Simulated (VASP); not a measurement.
OSZICAR of a VASP run on PtTe₂ (1T layered):

OSZICAR:
```
       N       E                     dE             d eps       ncg     rms          rms(c)
DAV:   1     0.928585997245E+02    0.92859E+02   -0.79893E+03  1892   0.994E+02
DAV:   2    -0.101483500311E+02   -0.10301E+03   -0.10054E+03  2399   0.193E+02
DAV:   3    -0.138986106419E+02   -0.37503E+01   -0.37259E+01  2224   0.399E+01
DAV:   4    -0.139530866746E+02   -0.54476E-01   -0.54467E-01  2715   0.510E+00
DAV:   5    -0.139535353437E+02   -0.44867E-03   -0.44867E-03  2287   0.361E-01    0.121E+01
DAV:   6    -0.137092913926E+02    0.24424E+00   -0.25562E+00  1874   0.146E+01    0.822E+00
DAV:   7    -0.135938536857E+02    0.11544E+00   -0.61605E-01  1888   0.794E+00    0.367E+00
DAV:   8    -0.135718058277E+02    0.22048E-01   -0.71464E-02  2028   0.221E+00    0.948E-01
DAV:   9    -0.135697459511E+02    0.20599E-02   -0.99088E-03  2105   0.932E-01    0.451E-01
DAV:  10    -0.135698907439E+02   -0.14479E-03   -0.14835E-03  2147   0.281E-01    0.927E-02
DAV:  11    -0.135698498327E+02    0.40911E-04   -0.21744E-04  2259   0.132E-01    0.485E-02
DAV:  12    -0.135698508290E+02   -0.99628E-06   -0.15881E-05  2084   0.276E-02    0.345E-02
DAV:  13    -0.135698512275E+02   -0.39851E-06   -0.40905E-06  2091   0.131E-02
   1 F= -.13569851E+02 E0= -.13569623E+02  d E =-.686143E-03
```

**Question.** Which electronic solver shows in the log?

**Answer.** It is blocked Davidson (ALGO = Normal, or the opening steps of other solvers). The INCAR had ALGO = Normal.

**Question.** Can the final energy be trusted as converged?

**Answer.** Self-consistency was reached. It stopped with EDIFF = 1E-6, NELM = 100 (PBE GGA, plane waves, VASP's PBE PAW potentials (set 64)).

The compound is PtTe2 in the 1T layered structure. The cell was not relaxed at this level. The run is one of a series of settings (KGAMMA = .TRUE., KSPACING = 0.2, KPOINTS file removed against the base run), some of them coarse on purpose.
